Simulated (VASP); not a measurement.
Write the native input for VASP 6.6.1 that does the following.

```
Task                   : band structure
Functional             : r2SCAN
Dispersion             : rVV10
Potentials or basis    : VASP PAW PBE potentials, release 64 (Zr_sv, Se, S)
Cutoff                 : 520 eV
k mesh                 : 8 × 8 × 4
Occupations            : gaussian, width 0.02 eV
Spin                   : no spin polarisation
Further INCAR settings : ALGO = Normal; EDIFF = 1e-06
```

The structure of ZrSeS lies in POSCAR:

```
ZrSeS                                   
1.0
    3.7338565253     -0.0000000001     -0.0000000000
   -1.8669282578      3.2336146078      0.0000000000
   -0.0000000000      0.0000000000      6.0369325015
  Zr              Se              S             
     1     1     1
Direct
     0.0000000000000000    0.0000000000000000    0.0128161122963926
     0.6666666699999979    0.3333333300000021    0.7445109798909539
     0.3333333300000021    0.6666666699999979    0.2426729078126534
```

The cell comes from a database or a generator and needn't be the stable form of this composition.

One way to write it, as run:

INCAR

```
SYSTEM = ZrSeS
ALGO     = Normal         ! electronic algorithm
BPARAM   = 11.95        
CPARAM   = 0.0093       
EDIFF    = 1E-6           ! SCF threshold, eV
ENCUT    = 520            ! plane-wave cutoff, eV
ISIF     = 2              ! what is computed and relaxed
ISMEAR   = 0              ! smearing method
IVDW_NL  = 2            
LASPH    = .TRUE.         ! aspherical terms in the spheres
LCHARG   = .FALSE.        ! write CHGCAR
LMAXMIX  = 4              ! l up to which the mixer works
LMIXTAU  = .TRUE.       
LREAL    = .FALSE.        ! projectors in reciprocal space
LUSE_VDW = .TRUE.       
LWAVE    = .FALSE.        ! write WAVECAR
METAGGA  = R2SCAN         ! meta-GGA
NELM     = 100            ! most SCF steps
PREC     = Accurate       ! precision mode
SIGMA    = 0.02           ! smearing width, eV
```

KPOINTS

```
k-points
0
G
  8 8 4
  0 0 0
```

KPOINTS_OPT

```
path GMKGALHA,LM,KH
20
line-mode
reciprocal
 0.0000000000  0.0000000000  0.0000000000  G
 0.5000000000  0.0000000000  0.0000000000  M

 0.5000000000  0.0000000000  0.0000000000  M
 0.3333333333  0.3333333333  0.0000000000  K

 0.3333333333  0.3333333333  0.0000000000  K
 0.0000000000  0.0000000000  0.0000000000  G

 0.0000000000  0.0000000000  0.0000000000  G
 0.0000000000  0.0000000000  0.5000000000  A

 0.0000000000  0.0000000000  0.5000000000  A
 0.5000000000  0.0000000000  0.5000000000  L

 0.5000000000  0.0000000000  0.5000000000  L
 0.3333333333  0.3333333333  0.5000000000  H

 0.3333333333  0.3333333333  0.5000000000  H
 0.0000000000  0.0000000000  0.5000000000  A

 0.5000000000  0.0000000000  0.5000000000  L
 0.5000000000  0.0000000000  0.0000000000  M

 0.3333333333  0.3333333333  0.0000000000  K
 0.3333333333  0.3333333333  0.5000000000  H
```

Potentials or basis: VASP PAW PBE potentials, release 64 (Zr_sv, Se, S).

Command:

```sh
$ cat potpaw_PBE.64/Zr_sv/POTCAR potpaw_PBE.64/Se/POTCAR potpaw_PBE.64/S/POTCAR > POTCAR
$ mpirun -np 1 vasp_std > vasp.out
```

Results of the run:

The pressure is 0.0 GPa and the largest force is 0.005 eV/Å. The band gap on the k mesh is 0.91 eV, indirect (least direct gap 1.56 eV) and the band gap along the path is 0.91 eV, indirect (least direct gap 1.56 eV).

Caveat: the PAW data sets were made with another functional, which shifts forces and pressure a little.

Run time: 6.2 min on 1 thread of Intel(R) Xeon(R) Platinum 8488C (Sapphire Rapids), with other jobs on the host, peak memory 0.37 GiB.
